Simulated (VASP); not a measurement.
Method: PBE GGA, VASP's PBE PAW potentials (set 64) (plane waves; VASP).

VASP ran on this input.

**INCAR**
```
# general
SYSTEM  = W16S
PREC    = Normal
ENCUT   = 400
LREAL   = F
LASPH   = T

# electronic loop
EDIFF   = 1E-6
NELM    = 100
NELMIN  = 4
ALGO    = Normal
LMAXMIX = 6

# smearing
ISMEAR  = 1
SIGMA   = 0.1

# functional
GGA     = PE

# output
LWAVE   = F
LCHARG  = F
LORBIT  = 11
LVHAR   = T

# other
LDIPOL  = T
IDIPOL  = 3
DIPOL   = 0.5 0.5 0.5
```

File KPOINTS:
```
Regular mesh
0
Gamma
  5 6 1
```

**POSCAR**
```
W16S
20.7849380
  0.3052642854   0.0000000000   0.0000000000
  0.1526321427   0.2158544532   0.0000000000
  0.0000000000   0.0000000000   1.0000000094
W S
16 1
Cartesian
  0.3053562515   0.1078365900   0.3415947959
  0.1528420297   0.1078997110   0.3419183803
  0.2287383271   0.0000275155   0.3419183803
  0.0762241052   0.0000906366   0.3415947959
  0.3053061653   0.0002541063   0.4455850553
  0.3051279112   0.2158322472   0.4458228538
  0.0762741915   0.1076731203   0.4455850553
  0.2290845883   0.1079494326   0.4458228538
  0.3053264978   0.1071209854   0.5546945076
  0.1530618306   0.1090224207   0.5541372922
  0.3811506689   0.2147592591   0.5541372922
  0.0762538590   0.0008062412   0.5546945076
  0.1518526254   0.2142328906   0.6622126765
  0.3059683780   0.2147328274   0.6570225686
  0.3823598741   0.1095487892   0.6622126765
  0.2282441215   0.1090488523   0.6570225686
  0.0381580357   0.0539636133   0.7526378217
```

POTCAR, in this order: W S (PBE.64 set). Program: vasp_std. Read from the step before: WAVECAR.

Output of the run:

### OSZICAR
```
       N       E                     dE             d eps       ncg     rms          rms(c)
DAV:   1    -0.203189805207E+03   -0.20319E+03   -0.38065E-03  3784   0.202E-01    0.138E-01
DAV:   2    -0.203323012600E+03   -0.13321E+00   -0.64838E-01  3848   0.244E+00    0.140E+00
DAV:   3    -0.203187572864E+03    0.13544E+00   -0.45564E-01  3848   0.227E+00    0.113E-01
DAV:   4    -0.203188645843E+03   -0.10730E-02   -0.11181E-02  3032   0.290E-01    0.240E-02
DAV:   5    -0.203188700427E+03   -0.54584E-04   -0.78689E-04  3096   0.741E-02    0.136E-02
DAV:   6    -0.203188704081E+03   -0.36547E-05   -0.10177E-04  2904   0.327E-02    0.125E-02
DAV:   7    -0.203188704376E+03   -0.29516E-06   -0.10845E-05  2432   0.994E-03    0.119E-02
DAV:   8    -0.203188704401E+03   -0.24498E-07   -0.14041E-06  1624   0.371E-03
   1 F= -.20318870E+03 E0= -.20318585E+03  d E =-.856943E-02
```

**OUTCAR**
```
------------------------ aborting loop because EDIFF is reached ----------------------------------------
  FORCE on cell =-STRESS in cart. coord.  units (eV):
  Direction    XX          YY          ZZ          XY          YZ          ZX
  --------------------------------------------------------------------------------------
  Total      -17.3448362     -8.3754239     -0.6779936      1.1443101      0.0000000      0.0000000
  in kB      -46.9675137    -22.6795360     -1.8359165      3.0986398      0.0000000      0.0000000
  external PRESSURE =     -23.8276554 kB  Pullay stress =       0.0000000 kB
  volume of cell :      591.67
      direct lattice vectors                 reciprocal lattice vectors
     6.344899246  0.000000000  0.000000000     0.157606916 -0.111444915  0.000000000
     3.172449623  4.486521426  0.000000000     0.000000000  0.222889830  0.000000000
     0.000000000  0.000000000 20.784938196     0.000000000  0.000000000  0.048111762
 POSITION                                       TOTAL-FORCE (eV/Angst)
 -----------------------------------------------------------------------------------
      6.34681      2.24138      7.10003        -0.003759      0.008742      0.004812
      3.17681      2.24269      7.10675        -0.010896      0.010159      0.023290
      4.75431      0.00057      7.10675         0.010896     -0.010159      0.023290
      1.58431      0.00188      7.10003         0.003759     -0.008742      0.004812
      6.34577      0.00528      9.26146        -0.021796     -0.031143      0.017934
      6.34206      4.48606      9.26640         0.024869      0.008466      0.012454
      1.58535      2.23798      9.26146         0.021796      0.031143      0.017934
      4.76151      2.24372      9.26640        -0.024869     -0.008466      0.012454
      6.34619      2.22650     11.52929        -0.015808      0.017317     -0.025362
      3.18138      2.26602     11.51771         0.019954     -0.003746     -0.018931
      7.92219      4.46376     11.51771        -0.019954      0.003746     -0.018931
      1.58493      0.01676     11.52929         0.015808     -0.017317     -0.025362
      3.15625      4.45282     13.76405        -0.009330     -0.021507      0.002414
      6.35953      4.46321     13.65617         0.001363      0.010095      0.010693
      7.94733      2.27696     13.76405         0.009330      0.021507      0.002414
      4.74404      2.26657     13.65617        -0.001363     -0.010095      0.010693
      0.79311      1.12163     15.64353         0.000000      0.000000     -0.054607
 -----------------------------------------------------------------------------------
    total drift:                                0.000000      0.000000      0.004304
  FREE ENERGIE OF THE ION-ELECTRON SYSTEM (eV)
  ---------------------------------------------------
  free  energy   TOTEN  =      -203.1887044009 eV

  energy  without entropy=     -203.1801349696  energy(sigma->0) =     -203.18584792

 total charge

# of ion       s       p       d       tot
------------------------------------------
    1        0.682   0.545   4.063   5.290
    2        0.683   0.547   4.064   5.294
    3        0.683   0.547   4.064   5.294
    4        0.682   0.545   4.063   5.290
    5        0.682   0.704   4.201   5.586
    6        0.683   0.707   4.199   5.590
    7        0.682   0.704   4.201   5.586
    8        0.683   0.707   4.199   5.590
    9        0.677   0.699   4.185   5.560
   10        0.681   0.706   4.195   5.582
   11        0.681   0.706   4.195   5.582
   12        0.677   0.699   4.185   5.560
   13        0.671   0.637   4.143   5.451
   14        0.676   0.545   4.104   5.324
   15        0.671   0.637   4.143   5.451
   16        0.676   0.545   4.104   5.324
   17        1.364   2.310   0.000   3.674
--------------------------------------------------
tot         12.235  12.488  66.306  91.029
```
(Selected blocks of OUTCAR.)

This is a static run, and its electronic loop converged. The geometry is not fully relaxed: the largest force left is 0.055 eV/Å, on S.

The cell is a thin slab with vacuum, built from W (bcc): (110) face, S adsorbed at the short-bridge site, where symmetry holds it in the plane.
